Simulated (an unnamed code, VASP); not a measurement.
# TeWS: VASP beside the unnamed code, part 2 of 2

Wanted: the spread between two codes on one cell, functional and k mesh. Of the first pair: The structure shown is the start of the unnamed-code relaxation below; VASP solves that cell, so the two are compared at the walk's first step.

VASP 6.6.1 and the unnamed code.

So far: Starting point; the unnamed code: relaxation, PBE with D3(BJ); VASP: single point, PBE with D3(BJ), start cell, pair 1.

## Step 3: VASP: single point, PBE with D3(BJ), start cell, pair 1 (continued)

Level of this step: PBE with D3(BJ), no spin polarisation; plane waves and PAW (W, S, Te) (VASP).

Numbers of over 12 decimals in the logs are rounded to 6 here.

OUTCAR, selected parts (step 3):

```text
ion  position               nearest neighbor table
   1  0.333  0.667  0.500-   2 2.58   3 2.58   2 2.58   3 2.58   2 2.58   3 2.58
   2  0.667  0.333  0.550-   1 2.58   1 2.58   1 2.58
   3  0.667  0.333  0.450-   1 2.58   1 2.58   1 2.58

  LATTYP: Found a hexagonal cell.
 ALAT       =     3.3675000000
 C/A-ratio  =    10.0965107647

 Subroutine GETGRP returns: Found  6 space group operations
 (whereof  6 operations were pure point group operations)

The static configuration has the point symmetry C_3v.

 Found     12 irreducible k-points:

   k-points           NKPTS =     12   k-points in BZ     NKDIM =     12   number of bands    NBANDS=     15

   dimension x,y,z NGX =    28 NGY =   28 NGZ =  256
   dimension x,y,z NGXF=    56 NGYF=   56 NGZF=  512

   ENCUT  =  520.0 eV  38.22 Ry    6.18 a.u.   6.26  6.26 63.22*2*pi/ulx,y,z

   NELECT =      18.0000    total number of electrons

 k-points in reciprocal lattice and weights: Automatic mesh
   0.00000000  0.00000000  0.00000000       0.012
   0.11111111  0.00000000  0.00000000       0.074
   0.22222222  0.00000000  0.00000000       0.074
   0.33333333  0.00000000  0.00000000       0.074
   0.44444444  0.00000000  0.00000000       0.074
   0.11111111  0.11111111  0.00000000       0.074
   0.22222222  0.11111111  0.00000000       0.148
   0.33333333  0.11111111  0.00000000       0.148
   0.44444444  0.11111111  0.00000000       0.074
   0.22222222  0.22222222  0.00000000       0.074
   0.33333333  0.22222222  0.00000000       0.148
   0.33333333  0.33333333  0.00000000       0.025

 dipolmoment           0.000000      0.000000      0.054702 electrons x Angstroem

 average (electrostatic) potential at core
       1 -48.7030       2 -94.3739       3 -97.2620

 E-fermi :  -2.3625

 k-point     1 :       0.0000    0.0000    0.0000
  band No.  band energies     occupation
    ...
      5      -5.2963      2.00000
      6      -5.0109      2.00000
      7      -4.1843      2.00000
      8      -4.1843      2.00000
      9      -3.4054      2.00000
     10      -0.9192      0.00000
     11      -0.9192      0.00000
     12       1.1068      0.00000
     13       1.3120      0.00000
     14       1.3120      0.00000
    ...

 k-point     2 :       0.1111    0.0000    0.0000
  band No.  band energies     occupation
    ...
      5      -5.3760      2.00000
      6      -5.1359      2.00000
      7      -4.4468      2.00000
      8      -4.1300      2.00000
      9      -3.4712      2.00000
     10      -1.1375      0.00000
     11      -0.8576      0.00000
     12       0.4388      0.00000
     13       1.2148      0.00000
     14       1.4296      0.00000
    ...

 k-point     3 :       0.2222    0.0000    0.0000
  band No.  band energies     occupation
    ...
      5      -6.1587      2.00000
      6      -5.0596      2.00000
      7      -4.6425      2.00000
      8      -4.3979      2.00000
      9      -3.8075      2.00000
     10      -1.2379      0.00000
     11      -0.9123      0.00000
     12      -0.2023      0.00000
     13       1.2063      0.00000
     14       2.0033      0.00000
    ...

 Edisp (eV)   -1.03353

  Total       0.33210     0.33210     1.40394    -0.00000    -0.00000    -0.00000
  in kB       1.59350     1.59350     6.73650    -0.00000    -0.00000    -0.00000
  external pressure =        3.31 kB  Pullay stress =        0.00 kB

  energy-cutoff  :      520.00
  volume of cell :      333.91
      direct lattice vectors                 reciprocal lattice vectors
     3.367500000  0.000000000  0.000000000     0.296956199  0.171447715  0.000000000
    -1.683750000  2.916341000  0.000000000     0.000000000  0.342895430  0.000000000
     0.000000000  0.000000000 34.000000000     0.000000000  0.000000000  0.029411765

 POSITION                                       TOTAL-FORCE (eV/Angst)
 -----------------------------------------------------------------------------------
      0.00000      1.94423     17.00000        -0.000000      0.000000      5.813602
      1.68375      0.97211     18.69000         0.000000      0.000000     -2.486129
      1.68375      0.97211     15.31000        -0.000000      0.000000     -3.327473
 -----------------------------------------------------------------------------------
    total drift:                                0.000000     -0.000266     -0.000563

  FREE ENERGIE OF THE ION-ELECTRON SYSTEM (eV)
  ---------------------------------------------------
  free  energy   TOTEN  =       -21.7968604705 eV

  energy  without entropy=      -21.7968604705  energy(sigma->0) =      -21.79686047

 vacuum level on the upper side and lower side of the slab         2.762         1.754

 total charge
# of ion       s       p       d       tot
------------------------------------------
    1        0.534   0.592   4.190   5.315
    2        1.363   2.264   0.000   3.628
    3        1.380   2.104   0.101   3.585
--------------------------------------------------
tot          3.278   4.960   4.290  12.528

[... 3 further parts left out ...]
```

This run has no spin polarisation, so a moment on W, if there is one, isn't seen. The gap is read on the k-mesh alone, so it is an upper bound where the band edges lie off the mesh. The data set W keeps the semicore shell frozen, which is cheaper and a little less accurate.

## Step 4: Comparison

Known differences besides the potentials themselves: the unnamed code cuts the interaction across the vacuum, VASP repeats the sheet with a dipole correction (LDIPOL); the data sets hold 36 valence electrons in the unnamed code (on its PAW soft_1 files) and 18 in VASP; the cutoff is 420 eV in the unnamed code and 520 eV in VASP. Total energies have different zeros and are not compared.

Forces (eV/Å; atoms numbered as in POSCAR):

| atom | unnamed code x, y, z | VASP x, y, z |
| --- | --- | --- |
| W1 | 0.000, 0.000, 5.847 | 0.000, 0.000, 5.814 |
| S2 | 0.000, 0.000, -2.428 | 0.000, 0.000, -2.486 |
| Te3 | 0.000, 0.000, -3.419 | 0.000, 0.000, -3.327 |

The forces differ by 38 meV/Å r.m.s., which is 1.6 % of the r.m.s. force of 2.382 eV/Å (both taken over all components). Where the cell holds vacuum, a pressure given here is an average over it and none of the material.

## Step 5: unnamed code: relaxation, PBE with D3(BJ)

This run makes the geometry at which the two programs are then compared.

The structure compared here is the end of the unnamed-code relaxation.

This is the run of step 2 again, met here at its other cell.

## Step 6: VASP: single point, PBE with D3(BJ), relaxed cell, pair 2

The same cell, functional, mesh and smearing now go to VASP, with its own data sets.

INCAR

```
SYSTEM = TeWS
PREC = Accurate
ENCUT = 520
EDIFF = 1E-06
NELM = 120
ISMEAR = -1
SIGMA = 0.02
LREAL = .FALSE.
ALGO = Normal
GGA = PE
IVDW = 12
NBANDS = 15
LASPH = .TRUE.
LORBIT = 11
LWAVE = .FALSE.
LCHARG = .FALSE.
ISIF = 2
LDIPOL = .TRUE.
IDIPOL = 3
DIPOL = 0.5 0.5 0.5
LVHAR = .TRUE.
GGA_COMPAT = .FALSE.
EFERMI = MIDGAP
NELMDL = -8
KPAR = 2
```

POSCAR

```
TeWS
1.0
    3.3292565399      0.0000000000      0.0000000000
   -1.6646282699      2.8832207392      0.0000000000
    0.0000000000      0.0000000000     34.0000000000
W S Te
1 1 1
Direct
    0.3333333333      0.6666666667      0.5042267304
    0.6666666667      0.3333333333      0.5479985434
    0.6666666667      0.3333333333      0.4477747262
```

KPOINTS

```
Automatic mesh
0
Gamma
9 9 1
0 0 0
```

The projector-augmented-wave data sets are W, S and Te (PBE family, release 64).

On the command line:

```
> mpirun -np 2 vasp_std
```

The program printed:

```text
[... set-up lines as in an earlier step ...]
 entering main loop
       N       E                     dE             d eps       ncg     rms          rms(c)
DAV:   1     0.132408064229E+03    0.13241E+03   -0.53838E+03   360   0.823E+02
DAV:   2    -0.511259157407E+01   -0.13752E+03   -0.12521E+03   636   0.137E+02
DAV:   3    -0.221054348279E+02   -0.16993E+02   -0.16837E+02   521   0.660E+01
DAV:   4    -0.225183897502E+02   -0.41295E+00   -0.40975E+00   487   0.133E+01
[...]
DAV:  26    -0.213664539825E+02   -0.16722E-05   -0.30673E-08   306   0.610E-04    0.571E-04
DAV:  27    -0.213664553290E+02   -0.13466E-05   -0.32572E-08   306   0.514E-04    0.308E-04
DAV:  28    -0.213664554839E+02   -0.15488E-06   -0.40293E-09   292   0.297E-04
   1 F= -.22419067E+02 E0= -.22419067E+02  d E =-.122780E-15
```

From OUTCAR (step 6):

```text
 Edisp (eV)   -1.05261

  Total      -0.23045    -0.23045    -0.27596    -0.00000    -0.00000     0.00000
  in kB      -1.13133    -1.13133    -1.35472    -0.00000    -0.00000     0.00000
  external pressure =       -1.21 kB  Pullay stress =        0.00 kB

 POSITION                                       TOTAL-FORCE (eV/Angst)
 -----------------------------------------------------------------------------------
     -0.00000      1.92215     17.14371        -0.000000      0.000000     -0.012148
      1.66463      0.96107     18.63195        -0.000000     -0.000000     -0.068745
      1.66463      0.96107     15.22434         0.000000     -0.000000      0.080893
 -----------------------------------------------------------------------------------
    total drift:                               -0.000000      0.000000      0.000123

  FREE ENERGIE OF THE ION-ELECTRON SYSTEM (eV)
  ---------------------------------------------------
  free  energy   TOTEN  =       -22.4190671552 eV

  energy  without entropy=      -22.4190671552  energy(sigma->0) =      -22.41906716

[... 1 part as in an earlier step ...]

[... 2 further parts left out ...]
[key lines of the parts left out:]
E-fermi :  -2.0455
```

## Step 7: Side by side

What differs besides the data sets and the points named for the pairs above, as far as they apply: the data sets hold 36 valence electrons in the unnamed code (on its PAW soft_1 files) and 18 in VASP. Total energies have different zeros and are not compared.

The two programs side by side:

| quantity | unnamed code | VASP | difference |
| --- | --- | --- | --- |
| gap on the k mesh (eV) | 1.416 | 1.416 | 0.000 |

Forces (eV/Å; atoms numbered as in POSCAR):

| atom | unnamed code x, y, z | VASP x, y, z |
| --- | --- | --- |
| W1 | 0.000, 0.000, -0.002 | 0.000, 0.000, -0.012 |
| S2 | 0.000, 0.000, -0.005 | 0.000, 0.000, -0.069 |
| Te3 | 0.000, 0.000, 0.007 | 0.000, 0.000, 0.081 |

The forces differ by 33 meV/Å r.m.s., where the r.m.s. force is 0.003 eV/Å in the unnamed code and 0.036 eV/Å in VASP: the atoms lie near their places of rest in the unnamed code, so a percentage would say little (all taken over all components). A gap on the mesh is an upper bound, since the band edges may lie between its points; neither run holds spin-orbit coupling, which can move the band edges of a compound of W. Where the cell holds vacuum, a pressure given here is an average over it and none of the material.

## Step 8: What came out

| Quantity | Value |
| --- | --- |
| r.m.s. force difference (single point, PBE with D3(BJ), start cell, pair 1) | 1.6 % of the r.m.s. force |
| r.m.s. force difference (single point, PBE with D3(BJ), relaxed cell, pair 2) | 33 meV/Å |

In words: The r.m.s. force difference is 33 meV/Å (single point, PBE with D3(BJ), relaxed cell, pair 2), beyond the 12 meV/Å picked in this series as the mark of a large difference. The data sets hold unlike numbers of valence electrons (36 in the unnamed code and 18 in VASP), so part of the differences may come from the potentials. What causes the difference of the single point, PBE with D3(BJ), relaxed cell, pair 2 pair stays open here. Such differences can come from data sets, numerical settings and the points named under the comparisons, not from the functional's error against experiment.

[Lines on the potential files, build, host, timing and source positions are cut from VASP's logs without a mark.]

[Logs are printed without paths, hosts, clocks, repeated set-up lines and the standing remarks that a program may print on its own settings, such as how far it seeks lower states.]

[Hosts, paths, dates, database ids (printed as entryN), source tags and the programs' standing remarks are cut or masked in the printed files.]

[VASP runs that did not converge can be left out without a line of their own.]
